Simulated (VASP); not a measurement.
# LaS (Pm-3m) in VASP: a series of runs

Runs on LaS. Level: PBEsol. Tasks: single point, relaxation of cell and atoms.

Everything below comes from runs of VASP 6.6.1. Logs are shortened: lines on timing, memory, paths and dates and some standing lists are left out, and cuts for length are marked.

**1. The cell of the first run**

It takes space group Pm-3m (No. 221, cubic). Conventional cell: a = 3.519 Å, b = 3.519 Å, c = 3.519 Å, α = 90.00°, β = 90.00°, γ = 90.00°. La (site symmetry m-3m) has 8 S at 3.05 Å and 6 La at 3.52 Å within 4.0 Å. Within 4.0 Å of S (site symmetry m-3m) lie 8 La at 3.05 Å and 6 S at 3.52 Å.

**2. Single point, PBEsol**

File INCAR:

```
SYSTEM = LaS
PREC = Accurate ; ENCUT = 500
EDIFF = 1E-6 ; ISMEAR = 0
SIGMA = 0.05 ; LREAL = .FALSE.
LASPH = .TRUE. ; NELM = 200
ALGO = Normal ; ISIF = 2
LWAVE = .FALSE. ; LCHARG = .FALSE.
GGA = PS ; NBANDS = 16
GGA_COMPAT = .FALSE. ; LMAXMIX = 6
```

File KPOINTS:

```
Automatic mesh
0
G
  12 12 12
  0 0 0
```

File POSCAR:

```
LaS
1.0
    3.5187806253      0.0000000000      0.0000000000
    0.0000000000      3.5187806253      0.0000000000
    0.0000000000      0.0000000000      3.5187806253
La S
1 1
Direct
    0.0000000000      0.0000000000      0.0000000000
    0.5000000000      0.5000000000      0.5000000000
```

Potentials or basis: VASP PAW PBE potentials, release 64 (La, S).

The run is started by

```bash
cat potpaw_PBE.64/La/POTCAR potpaw_PBE.64/S/POTCAR > POTCAR
mpirun -np 1 vasp_std > vasp.out
```

OUTCAR:

```text
SYSTEM = LaS
   PREC = Accurate
   ENCUT = 500
   EDIFF = 1E-6
   ISMEAR = 0
   LREAL = .FALSE.
   LASPH = .TRUE.
   NELM = 200
   ISIF = 2
   GGA = PS

 ion  position               nearest neighbor table
   1  0.000  0.000  0.000-   2 3.05   2 3.05   2 3.05   2 3.05   2 3.05   2 3.05   2 3.05   2 3.05

   2  0.500  0.500  0.500-   1 3.05   1 3.05   1 3.05   1 3.05   1 3.05   1 3.05   1 3.05   1 3.05

  LATTYP: Found a simple cubic cell.
 ALAT       =     3.5187806253

  Lattice vectors:

 A1 = (   3.5187806253,   0.0000000000,   0.0000000000)
 A2 = (   0.0000000000,   3.5187806253,   0.0000000000)
 A3 = (   0.0000000000,   0.0000000000,   3.5187806253)

Analysis of symmetry for initial positions (statically):
=====================================================================
 Subroutine PRICEL returns:
 Original cell was already a primitive cell.

 Routine SETGRP: Setting up the symmetry group for a
 simple cubic supercell.

 Subroutine GETGRP returns: Found 48 space group operations
 (whereof 48 operations were pure point group operations)
 out of a pool of 48 trial point group operations.

The static configuration has the point symmetry O_h .

Analysis of symmetry for dynamics (positions and initial velocities):
=====================================================================
 Subroutine PRICEL returns:
 Original cell was already a primitive cell.

 Routine SETGRP: Setting up the symmetry group for a
 simple cubic supercell.

 Subroutine GETGRP returns: Found 48 space group operations
 (whereof 48 operations were pure point group operations)
 out of a pool of 48 trial point group operations.

The dynamic configuration has the point symmetry O_h .

 Subroutine INISYM returns: Found 48 space group operations
 (whereof 48 operations are pure point group operations),
 and found     1 'primitive' translations

----------------------------------------------------------------------------------------

                                     Primitive cell

  volume of cell :      43.5689

  direct lattice vectors                    reciprocal lattice vectors
     3.518780625  0.000000000  0.000000000     0.284189356  0.000000000  0.000000000
     0.000000000  3.518780625  0.000000000     0.000000000  0.284189356  0.000000000
     0.000000000  0.000000000  3.518780625     0.000000000  0.000000000  0.284189356

  length of vectors
     3.518780625  3.518780625  3.518780625     0.284189356  0.284189356  0.284189356

  position of ions in fractional coordinates (direct lattice)
     0.000000000  0.000000000  0.000000000
     0.500000000  0.500000000  0.500000000

  ion indices of the primitive-cell ions
[... 79 lines left out ...]
   IBRION =     -1    ionic relax: 0-MD 1-quasi-New 2-CG
   NFREE  =      0    steps in history (QN), initial steepest desc. (CG)
   ISIF   =      2    stress and relaxation
   ISYM   =      2    0-nonsym 1-usesym 2-fastsym
   POTIM  = 0.5000    time-step for ionic-motion
   TEBEG  =    0.0;   TEEND  =   0.0 temperature during run
   PSTRESS=    0.0 pullay stress
   NELECT =      17.0000    total number of electrons
   NUPDOWN=      -1.0000    fix difference up-down
   EMIN   =  10.00;   EMAX   =-10.00  energy-range for DOS
   EFERMI =   0.00;   METHOD = LEGACY
   ISMEAR =     0;   SIGMA  =   0.05  broadening in eV -4-tet -1-fermi 0-gaus
   EFERMI_NEDOS =   21; number of points for ismear=-14 and -15
   IALGO  =     38    algorithm
   IMIX   =      4    mixing-type and parameters
     AMIX     =   0.40;   BMIX     =  1.00
     AMIX_MAG =   1.60;   BMIX_MAG =  1.00
  volume/ion in A,a.u.               =      21.78       147.01
  Fermi-wavevector in a.u.,A,eV,Ry     =   1.196278  2.260638 19.471054  1.431082
  Thomas-Fermi vector in A             =   2.332223
   LORBIT       =      0    0 simple, 1 ext, 2 COOP (PROOUT), +10 PAW based schemes
   GGA     = PS    functional components
   LHFCALC =     F    Hartree Fock is set to
   AEXX    =    0.0000 exact exchange contribution
   IVDW    =     0    specifies the selected vdW correction
   LEPSILON=     F    determine dielectric tensor
   LRPA    =     F    only Hartree local field effects (RPA)
 non-spin polarized calculation
 Gauss-broadening in eV      SIGMA  =   0.05
  energy-cutoff  :      500.00
  volume of cell :       43.57
 maximum number of plane-waves:      1141
 NGX is ok and might be reduce to    28
   NGX = 13   NGY = 13   NGZ = 13

 number of electron      16.9999999 magnetization

 Free energy of the ion-electron system (eV)
  ---------------------------------------------------
  ext. energy  EPLUGINS =         0.00000000
  ---------------------------------------------------
  free energy    TOTEN  =       -13.64115402 eV

  energy without entropy =      -13.63850339  energy(sigma->0) =      -13.63982870

 E-fermi :  10.3558     XC(G=0): -10.9851

 val. band max:       10.3523895210   @ k =   0.2500   0.2500   0.0833
 cond. band min:      10.3602232315   @ k =   0.3333   0.2500   0.0000
 fundamental gap:      0.0078337105
 Fermi energy:        10.3558293065

 k-point     1 :       0.0000    0.0000    0.0000
  band No.  band energies     occupation
      1     -22.7298      2.00000
      2      -5.9108      2.00000
      3      -5.9108      2.00000
      4      -5.9108      2.00000
      5      -3.7250      2.00000
      6       7.9111      2.00000
[... 433 lines left out ...]
      3      -6.8289      2.00000
      4      -5.6267      2.00000
      5      -2.7496      2.00000
      6       5.6496      2.00000
[... 8 lines left out ...]
     15      12.4385      0.00000
     16      12.7127      0.00000

 [... further k-points ...]

------------------------ aborting loop because EDIFF is reached ----------------------------------------

  FORCE on cell =-STRESS in cart. coord.  units (eV):
  Direction    XX          YY          ZZ          XY          YZ          ZX
  --------------------------------------------------------------------------------------
  -------------------------------------------------------------------------------------
  Total       -0.0153993     -0.0153993     -0.0153993     -0.0000000     -0.0000000     -0.0000000
  in kB       -0.5662865     -0.5662865     -0.5662865     -0.0000000     -0.0000000     -0.0000000
  external PRESSURE =      -0.5662865 kB  Pullay stress =       0.0000000 kB

 VOLUME and BASIS-vectors are now :
 -----------------------------------------------------------------------------
  energy-cutoff  :      500.00
  volume of cell :       43.57
      direct lattice vectors                 reciprocal lattice vectors
     3.518780625  0.000000000  0.000000000     0.284189356  0.000000000  0.000000000
     0.000000000  3.518780625  0.000000000     0.000000000  0.284189356  0.000000000
     0.000000000  0.000000000  3.518780625     0.000000000  0.000000000  0.284189356

 POSITION                                       TOTAL-FORCE (eV/Angst)
 -----------------------------------------------------------------------------------
      0.00000      0.00000      0.00000         0.000000      0.000000      0.000000
      1.75939      1.75939      1.75939         0.000000      0.000000      0.000000
 -----------------------------------------------------------------------------------
    total drift:                                0.000000      0.000000      0.000000

  FREE ENERGIE OF THE ION-ELECTRON SYSTEM (eV)
  ---------------------------------------------------
  free  energy   TOTEN  =       -13.6411540156 eV

  energy  without entropy=      -13.6385033901  energy(sigma->0) =      -13.63982870
```

OSZICAR:

```text
N       E                     dE             d eps       ncg     rms          rms(c)
DAV:   1     0.128990367599E+03    0.12899E+03   -0.60053E+03  2816   0.140E+03
DAV:   2     0.752156487934E+00   -0.12824E+03   -0.11220E+03  3160   0.210E+02
DAV:   3    -0.129815311356E+02   -0.13734E+02   -0.13336E+02  3808   0.934E+01
DAV:   4    -0.136832227162E+02   -0.70169E+00   -0.68548E+00  4736   0.175E+01
DAV:   5    -0.137038149142E+02   -0.20592E-01   -0.20510E-01  3608   0.263E+00    0.505E+00
DAV:   6    -0.136534707200E+02    0.50344E-01   -0.12112E-01  4552   0.194E+00    0.318E+00
DAV:   7    -0.136391103958E+02    0.14360E-01   -0.24782E-02  3496   0.116E+00    0.676E-01
DAV:   8    -0.136400140663E+02   -0.90367E-03   -0.65624E-03  4336   0.659E-01    0.151E-01
DAV:   9    -0.136408144574E+02   -0.80039E-03   -0.28463E-03  3472   0.322E-01    0.108E-01
DAV:  10    -0.136410995686E+02   -0.28511E-03   -0.13912E-03  4504   0.199E-01    0.362E-02
DAV:  11    -0.136411512167E+02   -0.51648E-04   -0.31582E-04  4000   0.105E-01    0.217E-02
DAV:  12    -0.136411497377E+02    0.14791E-05   -0.42274E-05  4712   0.631E-02    0.129E-02
DAV:  13    -0.136411537437E+02   -0.40060E-05   -0.31633E-05  3848   0.427E-02    0.354E-03
DAV:  14    -0.136411540156E+02   -0.27193E-06   -0.59786E-06  3656   0.146E-02
   1 F= -.13641154E+02 E0= -.13639829E+02  d E =-.265063E-02
```

stdout:

```text
POSCAR found type information on POSCAR LaS
 POSCAR found :  2 types and       2 ions
 scaLAPACK will be used
 -----------------------------------------------------------------------------
|                                                                             |
|                                                                             |
|     You enforced a specific xc type in the INCAR file but a different       |
|     I HOPE YOU KNOW WHAT YOU ARE DOING!                                     |
|                                                                             |
 -----------------------------------------------------------------------------

 LDA part: xc-table for (Slater+PW92), standard interpolation
 POSCAR, INCAR and KPOINTS ok, starting setup
 FFT: planning ... GRIDC
 FFT: planning ... GRID_SOFT
 FFT: planning ... GRID
 WAVECAR not read
 entering main loop
```

Wall time 72 s (1 thread of Intel Xeon 8481C, shared host); peak memory 0.21 GiB.

What came out:

```yaml
Free_energy: -13.6412 eV
Pressure: -0.1 GPa
Band_gap_on_the_k_mesh: zero (an odd number of electrons rules out a gap without spin polarisation)
```

Levels at points of the mesh, in eV from the Fermi level:
```csv
k point,band 4,band 5,band 6,band 7,band 8,band 9,band 10,band 11,band 12,band 13
"(0.00, 0.00, 0.00)",-16.27,-14.08,-2.44,-2.44,-2.44,-1.85,-1.85,1.80,1.80,1.80
"(0.50, 0.00, 0.00)",-16.08,-12.36,-6.13,-3.38,-3.38,-0.59,0.90,1.65,1.80,1.80
"(0.50, 0.50, 0.00)",-15.93,-13.47,-4.04,-4.04,-2.47,-0.69,1.19,1.63,1.63,1.76
"(0.50, 0.50, 0.50)",-17.16,-12.75,-6.19,-6.19,-6.19,1.88,1.88,1.88,2.19,2.23
```

Caveat: the PAW data sets were made with another functional, which shifts forces and pressure a little; spin-orbit coupling is left out, which moves the levels of the heavy elements; an odd number of electrons without spin polarisation forces a metal; a magnetic or distorted state may lie lower.

**3. Relaxation of cell and atoms, PBEsol, target pressure 30 GPa, at which the enthalpy is minimised**

This run uses another cell than the first one, of 19.14 Å³/atom.

File INCAR:

```
PREC = Accurate
ENCUT = 500
EDIFF = 1E-7
ISMEAR = 0
SIGMA = 0.05
LREAL = False
LASPH = True
NELM = 200
ALGO = Normal
ISIF = 3
LWAVE = False
LCHARG = False
GGA = PS
IBRION = 2
NSW = 80
EDIFFG = -0.005
PSTRESS = 300.0
GGA_COMPAT = False
NELMIN = 4
LMAXMIX = 6
```

File KPOINTS:

```
regular mesh
0
Gamma
  12 12 12
```

File POSCAR:

```
LaS
1.0
    3.3703745586      0.0000000000      0.0000000000
    0.0000000000      3.3703745586      0.0000000000
    0.0000000000      0.0000000000      3.3703745586
La S
1 1
Direct
    0.0000000000      0.0000000000      0.0000000000
    0.5000000000      0.5000000000      0.5000000000
```

Potentials or basis: VASP PAW PBE potentials, release 64 (La, S).

The run is started by

```bash
cat potpaw_PBE.64/La/POTCAR potpaw_PBE.64/S/POTCAR > POTCAR
mpirun -np 1 vasp_std > vasp.out
```

Wall time 5.2 min (1 thread of Intel Xeon (Emerald Rapids), shared host); peak memory 0.21 GiB.

Results (log left out):

```yaml
Free_energy: -12.9832 eV
Relaxed_volume: 17.55 Å³/atom
Relaxed_cell: a = 3.274 Å, b = 3.274 Å, c = 3.274 Å, α = 90.00°, β = 90.00°, γ = 90.00°
Space_group_after_relaxing_to_0.1_Å: Pm-3m (No. 221)
Energy_change_on_relaxing_the_run_minimises_the_enthalpy: +218.4 meV/atom
Ionic_steps: 7
Pressure_after_relaxing: 30.0 GPa
Band_gap_on_the_k_mesh: zero (an odd number of electrons rules out a gap without spin polarisation)
```

Step by step:
| step | energy change (eV) | largest force (eV/Å) | pressure (GPa) | volume (Å³) |
| --- | --- | --- | --- | --- |
| 1 | 0.0000 | 0.0000 | 14.95 | 38.29 |
| 2 | 2.3762 | 0.0000 | 81.01 | 29.16 |
| 3 | 0.3991 | 0.0000 | 28.84 | 35.31 |
| 4 | 0.4312 | 0.0000 | 29.84 | 35.13 |
| 5 | 0.4426 | 0.0000 | 30.18 | 35.07 |
| 6 | 0.4261 | 0.0000 | 29.67 | 35.16 |
| 7 | 0.4368 | 0.0000 | 30.01 | 35.10 |

Final structure:
```xyz
2
Lattice="3.2742 0.0000 0.0000 0.0000 3.2742 0.0000 0.0000 0.0000 3.2742" Properties=species:S:1:pos:R:3 pbc="T T T"
La    0.0000    0.0000    0.0000
S     1.6371    1.6371    1.6371
```

Levels at points of the mesh, in eV from the Fermi level:
```tsv
k point	band 6	band 7	band 8	band 9	band 10	band 11
(0.00, 0.00, 0.00)	-2.65	-2.65	-2.28	-2.28	-2.28	2.35
(0.50, 0.00, 0.00)	-6.84	-3.89	-3.89	-0.92	0.66	2.21
(0.50, 0.50, 0.00)	-4.03	-4.03	-2.72	-0.73	1.57	1.57
(0.50, 0.50, 0.50)	-7.53	-7.53	-7.53	2.58	2.58	2.58
```

Caveat: the cell is relaxed towards a set pressure, so the run minimises the enthalpy, not the energy; the PAW data sets were made with another functional, which shifts forces and pressure a little; spin-orbit coupling is left out, which moves the levels of the heavy elements; an odd number of electrons without spin polarisation forces a metal; a magnetic or distorted state may lie lower.

(Continued in part 2 of 2.)

The gap in the log of VASP goes by the Fermi energy; the results here count the filled bands.